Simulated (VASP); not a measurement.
Given:

```
HgZnTe2
1.0
    0.00000     3.14141     3.14141
    3.14141     0.00000     3.14141
   12.61364    12.61364    -0.04798
Zn Te Hg
2 4 2
Cartesian
  3.21527   3.21527   6.20897
  3.09721   3.09721   0.04420
  1.57506   1.57506   1.56636
  4.60128   4.60128   1.68155
  7.89499   7.89499   1.52925
 11.17210  11.17210   1.39356
  6.21720   6.21720   0.06563
 12.64545  12.64545   6.20304
```

These are PBEsol GGA, VASP's PBE PAW potentials (set 64) (plane waves; VASP 6.6.1) values and carry that method's errors. Run with 400 eV cut-off, 10×10×3 Γ-centred mesh, tetrahedra with Blöchl corrections, potentials Zn Te Hg.

Unless said otherwise, spin-orbit coupling is left out, though it shifts the bands of the heavy elements here.

Problem. Tabulate the total density of states (states/eV per cell) against energy (eV; zero at the valence-band maximum or, without a gap, the Fermi level).

Solution. 
```
E (eV) | DOS (states/eV)
    -9.91 |  0.00
    -9.39 |  0.00
    -8.77 |  0.00
    -8.25 |  0.00
    -7.63 |  0.00
    -7.11 | ############################## 89.9
    -6.59 | ### 7.85
    -5.97 |  0.00
    -5.45 | #### 11.4
    -4.93 | # 4.29
    -4.31 | # 1.98
    -3.79 |  1.06
    -3.28 | # 2.60
    -2.65 | ## 6.07
    -2.14 | ## 7.24
    -1.51 | ## 7.30
    -1.00 | # 4.46
    -0.48 | # 1.56
     0.14 |  0.00
     0.66 |  0.07
     1.28 | # 2.16
     1.80 | # 3.59
     2.32 | ## 6.86
     2.94 | # 3.25
     3.46 | # 3.13
```
Within 2 eV below the Fermi level the largest weight inside VASP's projection spheres is Te p.

The structure was generated: Hg2Zn2Te4 was put into an ordered model structure (R3m), which need not be its known phase. It was relaxed first.
